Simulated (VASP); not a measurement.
These are PBEsol GGA, VASP's PBE PAW potentials (set 64) (plane waves; VASP) values and carry that method's errors.

A VASP calculation is set up with these files.

**KPOINTS**
```
Automatic mesh
0
Gamma
10 10 10
0 0 0
```

**POSCAR**
```
Pr
1.0
  3.2485497507   0.0000000000   0.0000000000
  0.0000000000   3.2485497507   0.0000000000
  0.0000000000   0.0000000000   3.2485497507
Pr
1
Direct
  0.0000000000   0.0000000000   0.0000000000
```

INCAR:
```
LASPH=T   # aspherical one-centre terms
ISIF=3   # ions, shape and volume
PREC=Accurate
LCHARG=F
EDIFFG=-0.01
NSW=60
NELM=100   # most electronic steps
SIGMA=0.1
EDIFF=1E-6   # SCF stop (eV)
ENCUT=400
LMAXMIX=6
LWAVE=F
GGA=PS   # PBEsol
IBRION=2   # conjugate gradients
ALGO=Normal
LREAL=F   # projection in real space or not
SYSTEM=Pr
ISMEAR=1   # Methfessel-Paxton
```

POTCAR, in this order: Pr_3 (PBE.64 set). Program: vasp_std.

The 4f electrons are frozen in the core of the lanthanide potential, so 4f levels and their magnetism are missing.

### Question
Estimate the energy per atom (σ→0), band gap (on the k-mesh).

### Answer

```yaml
energy per atom (σ→0): -4.601 eV/atom
band gap (on the k-mesh): none (metal, semimetal or under 0.01 eV)
```

**OSZICAR**
```
...
       N       E                     dE             d eps       ncg     rms          rms(c)
DAV:   1    -0.460118799731E+01   -0.20996E-03   -0.53029E-03  1221   0.712E-01    0.800E-02
DAV:   2    -0.460100993857E+01    0.17806E-03   -0.40829E-04  1191   0.202E-01    0.327E-02
DAV:   3    -0.460097313054E+01    0.36808E-04   -0.24442E-04  1504   0.125E-01    0.151E-02
DAV:   4    -0.460097588856E+01   -0.27580E-05   -0.41385E-06  1020   0.200E-02    0.112E-02
DAV:   5    -0.460098437747E+01   -0.84889E-05   -0.76839E-06  1517   0.205E-02    0.329E-03
DAV:   6    -0.460098513334E+01   -0.75587E-06   -0.31970E-07   555   0.530E-03
   2 F= -.46009851E+01 E0= -.46005454E+01  d E =-.750462E-05
```

The structure was generated: Pr was put into the simple-cubic type (Pm-3m), which need not be its known phase. This run relaxes it, to 34.23 Å^3/atom. Symmetry was kept, so distortions that lower it aren't found. The start is the result of an earlier pass.
